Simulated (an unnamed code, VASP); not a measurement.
**GeSb (an interface model): VASP beside the unnamed code**

```
Ge Sb
1.0
     4.06850    0.00000    0.00000
    -2.03425    3.52342    0.00000
     0.00000    0.00000   20.53000
Ge Sb
2 2
Direct
  0.33333 0.66667 0.36776
  0.66667 0.33333 0.40225
  0.33333 0.66667 0.55100
  0.66667 0.33333 0.63175
```

Alike in both runs: functional PBE; dispersion D3(BJ); k mesh 12 × 12 × 1; occupations gaussian, width 0.04 eV; no spin polarisation.

The unnamed code relaxed the structure, and its values are those at the end. VASP's run is a single point on that final structure, the one shown.

|  | VASP | unnamed code |
| --- | --- | --- |
| version | VASP 6.6.1 | unnamed code |
| potentials or method | VASP PAW PBE potentials, release 64 (Ge_d, Sb) | scalar-relativistic, plane waves, PAW |
| plane-wave cutoff (eV) | 520 | 420 |
| valence electrons in the cell | 38 | 58 |

The unnamed code gave:

```
gap on the k mesh at the Fermi level (eV) : 0.19
least direct gap on the mesh (eV)         : 0.19
rms of the force components (eV/Å)        : 0.001
```

Question: What did VASP give for the same quantities?

Answer: gap on the k mesh at the Fermi level (eV): 0.19; least direct gap on the mesh (eV): 0.19; rms of the force components (eV/Å): 0.034.

The functional is the same, so the differences come from potentials, cutoffs and numerics. The two sets of potentials don't hold the same shells in valence. The unnamed code warned: «structure_snapped_to_symmetry».

Caveats: spin-orbit coupling is left out, which moves the levels of the heavy elements. A hybrid or GW would open this gap; PBE tends to underestimate it.

Run times:

- unnamed code: 30 s of wall time on 2 threads of an Intel Xeon 6975P-C (Granite Rapids), started by `dft run input.yaml --threads 2 --pin off --max-ram 5120MiB --backend cpu --events-out ev --progress --plain --runs-dir out`.

Each time is that of a single run on a shared host, so it is rough. The unnamed code's time covers its whole relaxation, of 5 steps. The unnamed code was a development build.
